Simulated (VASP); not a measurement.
# BaTlI3 (Pm-3m) in VASP: single point with PBEsol

Aim: the single point of BaTlI3 with PBEsol.

All numbers are computed with VASP 6.6.1; they aren't measurements. Logs are shortened: lines on timing, memory, paths and dates and some standing lists are left out, and cuts for length are marked.

## 1. The crystal as given

The structure is cubic, space group Pm-3m (No. 221). The conventional cell has a = 6.566 Å, b = 6.566 Å, c = 6.566 Å, α = 90.00°, β = 90.00°, γ = 90.00°. Around Ba (site symmetry m-3m) lie 6 I at 3.28 Å. Around I (site symmetry 4/mmm) lie 2 Ba at 3.28 Å.

The cell was built by a generator and needn't be a form met in nature.

## 2. Single point, PBEsol

INCAR

```
SYSTEM = BaTlI3
PREC = Accurate
ENCUT = 520
EDIFF = 1E-6
ISMEAR = 0
SIGMA = 0.01
LREAL = .FALSE.
LASPH = .TRUE.
NELM = 80
ALGO = Normal
ISIF = 2
LWAVE = .FALSE.
LCHARG = .FALSE.
GGA = PS
NBANDS = 30
```

KPOINTS

```
regular mesh
0
G
  4 4 4
  0 0 0
```

POSCAR

```
BaTlI3
1.0
    6.5655721675      0.0000000000      0.0000000000
    0.0000000000      6.5655721675      0.0000000000
    0.0000000000      0.0000000000      6.5655721675
Tl Ba I
1 1 3
Direct
    0.0000000000      0.0000000000      0.0000000000
    0.5000000000      0.5000000000      0.5000000000
    0.5000000000      0.5000000000      0.0000000000
    0.5000000000      0.0000000000      0.5000000000
    0.0000000000      0.5000000000      0.5000000000
```

Potentials or basis: VASP PAW PBE potentials, release 64 (Tl_d, Ba_sv, I).

Command:

```
cat potpaw_PBE.64/Tl_d/POTCAR potpaw_PBE.64/Ba_sv/POTCAR potpaw_PBE.64/I/POTCAR > POTCAR
mpirun -np 1 vasp_std > vasp.out
```

OUTCAR:

```text
SYSTEM = BaTlI3
   PREC = Accurate
   ENCUT = 520
   EDIFF = 1E-6
   ISMEAR = 0
   LREAL = .FALSE.
   LASPH = .TRUE.
   NELM = 80
   ISIF = 2
   GGA = PS

 ion  position               nearest neighbor table
   1  0.000  0.000  0.000-
   2  0.500  0.500  0.500-   3 3.28   4 3.28   5 3.28   3 3.28   4 3.28   5 3.28
   3  0.500  0.500  0.000-   2 3.28   2 3.28
   4  0.500  0.000  0.500-   2 3.28   2 3.28
   5  0.000  0.500  0.500-   2 3.28   2 3.28

  LATTYP: Found a simple cubic cell.
 ALAT       =     6.5655721675

  Lattice vectors:

 A1 = (   6.5655721675,   0.0000000000,   0.0000000000)
 A2 = (   0.0000000000,   6.5655721675,   0.0000000000)
 A3 = (   0.0000000000,   0.0000000000,   6.5655721675)

Analysis of symmetry for initial positions (statically):
=====================================================================
 Subroutine PRICEL returns:
 Original cell was already a primitive cell.

 Routine SETGRP: Setting up the symmetry group for a
 simple cubic supercell.

 Subroutine GETGRP returns: Found 48 space group operations
 (whereof 48 operations were pure point group operations)
 out of a pool of 48 trial point group operations.

The static configuration has the point symmetry O_h .

Analysis of symmetry for dynamics (positions and initial velocities):
=====================================================================
 Subroutine PRICEL returns:
 Original cell was already a primitive cell.

 Routine SETGRP: Setting up the symmetry group for a
 simple cubic supercell.

 Subroutine GETGRP returns: Found 48 space group operations
 (whereof 48 operations were pure point group operations)
 out of a pool of 48 trial point group operations.

The dynamic configuration has the point symmetry O_h .

 Subroutine INISYM returns: Found 48 space group operations
 (whereof 48 operations are pure point group operations),
 and found     1 'primitive' translations

----------------------------------------------------------------------------------------

                                     Primitive cell

  volume of cell :     283.0204

  direct lattice vectors                    reciprocal lattice vectors
     6.565572168  0.000000000  0.000000000     0.152309650  0.000000000  0.000000000
     0.000000000  6.565572168  0.000000000     0.000000000  0.152309650  0.000000000
     0.000000000  0.000000000  6.565572168     0.000000000  0.000000000  0.152309650

  length of vectors
     6.565572168  6.565572168  6.565572168     0.152309650  0.152309650  0.152309650

  position of ions in fractional coordinates (direct lattice)
     0.000000000  0.000000000  0.000000000
     0.500000000  0.500000000  0.500000000
     0.500000000  0.500000000  0.000000000
     0.500000000  0.000000000  0.500000000
     0.000000000  0.500000000  0.500000000

  ion indices of the primitive-cell ions
   primitive index   ion index
                 1           1
                 2           2
                 3           3
                 4           4
                 5           5

----------------------------------------------------------------------------------------

 KPOINTS: regular mesh

Automatic generation of k-mesh.
 Grid dimensions read from file:
 generate k-points for:    4    4    4

 Generating k-lattice:

  Cartesian coordinates                     Fractional coordinates (reciprocal lattice)
     0.038077413  0.000000000  0.000000000     0.250000000  0.000000000  0.000000000
     0.000000000  0.038077413  0.000000000     0.000000000  0.250000000  0.000000000
     0.000000000  0.000000000  0.038077413     0.000000000  0.000000000  0.250000000

  Length of vectors
     0.038077413  0.038077413  0.038077413

  Shift w.r.t. Gamma in fractional coordinates (k-lattice)
     0.000000000  0.000000000  0.000000000

 Subroutine IBZKPT returns following result:
 ===========================================

 Found     10 irreducible k-points:

 Following reciprocal coordinates:
            Coordinates               Weight
  0.000000  0.000000  0.000000      1.000000
  0.250000  0.000000  0.000000      6.000000
  0.500000  0.000000  0.000000      3.000000
  0.250000  0.250000  0.000000     12.000000
  0.500000  0.250000  0.000000     12.000000
  0.500000  0.500000  0.000000      3.000000
  0.250000  0.250000  0.250000      8.000000
  0.500000  0.250000  0.250000     12.000000
  0.500000  0.500000  0.250000      6.000000
  0.500000  0.500000  0.500000      1.000000
   k-points           NKPTS =     10   k-points in BZ     NKDIM =     10   number of bands    NBANDS=     30
   number of dos      NEDOS =    301   number of ions     NIONS =      5
   total plane-waves  NPLWV = 125000
   dimension x,y,z NGX =    50 NGY =   50 NGZ =   50
   dimension x,y,z NGXF=   100 NGYF=  100 NGZF=  100
   ions per type =               1   1   3
   NGX,Y,Z   is equivalent  to a cutoff of  12.66, 12.66, 12.66 a.u.
   NGXF,Y,Z  is equivalent  to a cutoff of  25.32, 25.32, 25.32 a.u.
 SYSTEM =  BaTlI3
   PREC   = accura    normal or accurate (medium, high low for compatibility)
   ISTART =      0    job   : 0-new  1-cont  2-samecut
   ICHARG =      2    charge: 1-file 2-atom 10-const
   ISPIN  =      1    spin polarized calculation?
   LNONCOLLINEAR =      F non collinear calculations
   LSORBIT =      F    spin-orbit coupling
   LASPH  =      T    aspherical Exc in radial PAW
   ENCUT  =  520.0 eV  38.22 Ry    6.18 a.u.  12.21 12.21 12.21*2*pi/ulx,y,z
   NELM   =     80;   NELMIN=  2; NELMDL= -5     # of ELM steps
   EDIFF  = 0.1E-05   stopping-criterion for ELM
   LREAL  =      F    real-space projection
   EDIFFG = 0.1E-04   stopping-criterion for IOM
   NSW    =      0    number of steps for IOM
   IBRION =     -1    ionic relax: 0-MD 1-quasi-New 2-CG
   NFREE  =      0    steps in history (QN), initial steepest desc. (CG)
   ISIF   =      2    stress and relaxation
   ISYM   =      2    0-nonsym 1-usesym 2-fastsym
   POTIM  = 0.5000    time-step for ionic-motion
   TEBEG  =    0.0;   TEEND  =   0.0 temperature during run
   PSTRESS=    0.0 pullay stress
   NELECT =      44.0000    total number of electrons
   NUPDOWN=      -1.0000    fix difference up-down
   EMIN   =  10.00;   EMAX   =-10.00  energy-range for DOS
   EFERMI =   0.00;   METHOD = LEGACY
   ISMEAR =     0;   SIGMA  =   0.01  broadening in eV -4-tet -1-fermi 0-gaus
   EFERMI_NEDOS =   21; number of points for ismear=-14 and -15
   IALGO  =     38    algorithm
   IMIX   =      4    mixing-type and parameters
     AMIX     =   0.40;   BMIX     =  1.00
     AMIX_MAG =   1.60;   BMIX_MAG =  1.00
  volume/ion in A,a.u.               =      56.60       381.98
  Fermi-wavevector in a.u.,A,eV,Ry     =   0.880278  1.663484 10.543008  0.774889
  Thomas-Fermi vector in A             =   2.000616
   LORBIT       =      0    0 simple, 1 ext, 2 COOP (PROOUT), +10 PAW based schemes
   GGA     = PS    functional components
   LHFCALC =     F    Hartree Fock is set to
   AEXX    =    0.0000 exact exchange contribution
   IVDW    =     0    specifies the selected vdW correction
   LEPSILON=     F    determine dielectric tensor
   LRPA    =     F    only Hartree local field effects (RPA)
 non-spin polarized calculation
 Gauss-broadening in eV      SIGMA  =   0.01
  energy-cutoff  :      520.00
  volume of cell :      283.02
 maximum number of plane-waves:      7689
 NGX is ok and might be reduce to    50
   NGX = 25   NGY = 25   NGZ = 25

 number of electron      43.9999995 magnetization

 Free energy of the ion-electron system (eV)
  ---------------------------------------------------
  ext. energy  EPLUGINS =         0.00000000
  ---------------------------------------------------
  free energy    TOTEN  =       -15.17745890 eV

  energy without entropy =      -15.17745890  energy(sigma->0) =      -15.17745890

 E-fermi :  -0.0060     XC(G=0):  -6.9903

 val. band max:       -0.0742620712   @ k =   0.5000   0.5000   0.5000
 cond. band min:       2.3461841968   @ k =   0.5000   0.0000   0.0000
 fundamental gap:      2.4204462680
 Fermi energy:        -0.0060058252

 k-point     1 :       0.0000    0.0000    0.0000
  band No.  band energies     occupation
      1     -26.0702      2.00000
      2     -11.4346      2.00000
      3     -11.4346      2.00000
      4     -11.4346      2.00000
      5     -11.3218      2.00000
      6     -11.3218      2.00000
[... 22 lines left out ...]
     29       4.7487      0.00000
     30       5.3677      0.00000

 k-point     2 :       0.2500    0.0000    0.0000
  band No.  band energies     occupation
      1     -26.0700      2.00000
      2     -11.7566      2.00000
      3     -11.4338      2.00000
      4     -11.4338      2.00000
      5     -11.3212      2.00000
      6     -11.3206      2.00000
[... 22 lines left out ...]
     29       5.3208      0.00000
     30       5.4080      0.00000

 k-point     3 :       0.5000    0.0000    0.0000
  band No.  band energies     occupation
      1     -26.0699      2.00000
      2     -11.9421      2.00000
      3     -11.4329      2.00000
      4     -11.4329      2.00000
      5     -11.3206      2.00000
      6     -11.3201      2.00000
[... 22 lines left out ...]
     29       5.4239      0.00000
     30       5.5511      0.00000

 k-point     4 :       0.2500    0.2500    0.0000
  band No.  band energies     occupation
      1     -26.0699      2.00000
      2     -11.7605      2.00000
      3     -11.7497      2.00000
      4     -11.4328      2.00000
      5     -11.3208      2.00000
      6     -11.3202      2.00000
[... 22 lines left out ...]
     29       5.4327      0.00000
     30       6.2574      0.00000

 k-point     5 :       0.5000    0.2500    0.0000
  band No.  band energies     occupation
      1     -26.0697      2.00000
      2     -11.9408      2.00000
      3     -11.7537      2.00000
      4     -11.4318      2.00000
      5     -11.3210      2.00000
      6     -11.3204      2.00000
[... 22 lines left out ...]
     29       5.4713      0.00000
     30       6.6579      0.00000

 k-point     6 :       0.5000    0.5000    0.0000
  band No.  band energies     occupation
      1     -26.0695      2.00000
      2     -11.9395      2.00000
      3     -11.9395      2.00000
      4     -11.4307      2.00000
      5     -11.3224      2.00000
      6     -11.3204      2.00000
[... 22 lines left out ...]
     29       5.9149      0.00000
     30       7.0132      0.00000

 k-point     7 :       0.2500    0.2500    0.2500
  band No.  band energies     occupation
      1     -26.0697      2.00000
      2     -11.7643      2.00000
      3     -11.7488      2.00000
      4     -11.7488      2.00000
      5     -11.3203      2.00000
      6     -11.3203      2.00000
[... 22 lines left out ...]
     29       6.1952      0.00000
     30       6.5984      0.00000

 k-point     8 :       0.5000    0.2500    0.2500
  band No.  band energies     occupation
      1     -26.0695      2.00000
      2     -11.9398      2.00000
      3     -11.7580      2.00000
      4     -11.7480      2.00000
      5     -11.3202      2.00000
      6     -11.3200      2.00000
[... 22 lines left out ...]
     29       6.3012      0.00000
     30       6.6048      0.00000

 k-point     9 :       0.5000    0.5000    0.2500
  band No.  band energies     occupation
      1     -26.0694      2.00000
      2     -11.9387      2.00000
      3     -11.9387      2.00000
      4     -11.7523      2.00000
      5     -11.3201      2.00000
      6     -11.3199      2.00000
[... 22 lines left out ...]
     29       5.9684      0.00000
     30       6.6099      0.00000

 k-point    10 :       0.5000    0.5000    0.5000
  band No.  band energies     occupation
      1     -26.0692      2.00000
      2     -11.9380      2.00000
      3     -11.9380      2.00000
      4     -11.9380      2.00000
      5     -11.3199      2.00000
      6     -11.3199      2.00000
[... 22 lines left out ...]
     29       6.0218      0.00000
     30       6.0218      0.00000

------------------------ aborting loop because EDIFF is reached ----------------------------------------

  FORCE on cell =-STRESS in cart. coord.  units (eV):
  Direction    XX          YY          ZZ          XY          YZ          ZX
  --------------------------------------------------------------------------------------
  -------------------------------------------------------------------------------------
  Total        0.3597353      0.3597353      0.3597353      0.0000000     -0.0000000      0.0000000
  in kB        2.0364598      2.0364598      2.0364598      0.0000000     -0.0000000      0.0000000
  external PRESSURE =       2.0364598 kB  Pullay stress =       0.0000000 kB

 VOLUME and BASIS-vectors are now :
 -----------------------------------------------------------------------------
  energy-cutoff  :      520.00
  volume of cell :      283.02
      direct lattice vectors                 reciprocal lattice vectors
     6.565572168  0.000000000  0.000000000     0.152309650  0.000000000  0.000000000
     0.000000000  6.565572168  0.000000000     0.000000000  0.152309650  0.000000000
     0.000000000  0.000000000  6.565572168     0.000000000  0.000000000  0.152309650

 POSITION                                       TOTAL-FORCE (eV/Angst)
 -----------------------------------------------------------------------------------
      0.00000      0.00000      0.00000         0.000000      0.000000      0.000000
      3.28279      3.28279      3.28279         0.000000      0.000000      0.000000
      3.28279      3.28279      0.00000         0.000000      0.000000      0.000000
      3.28279      0.00000      3.28279         0.000000      0.000000      0.000000
      0.00000      3.28279      3.28279         0.000000      0.000000      0.000000
 -----------------------------------------------------------------------------------
    total drift:                                0.000000     -0.000000      0.000000

  FREE ENERGIE OF THE ION-ELECTRON SYSTEM (eV)
  ---------------------------------------------------
  free  energy   TOTEN  =       -15.1774589038 eV

  energy  without entropy=      -15.1774589038  energy(sigma->0) =      -15.17745890
```

Run time: 64 s. Hardware: 1 thread of Intel Xeon 6975P-C (Granite Rapids), shared host; peak memory 0.39 GiB.

Results:

```
Free energy            : -15.1775 eV
Pressure               : 0.2 GPa
Band gap on the k mesh : 2.42 eV, indirect (least direct gap 2.64 eV)
```

Caveat: the PAW data sets were made with another functional, which shifts forces and pressure a little; spin-orbit coupling is left out, which as a rule narrows the gap of such compounds by several tenths of an eV. A k mesh can miss the band edges.
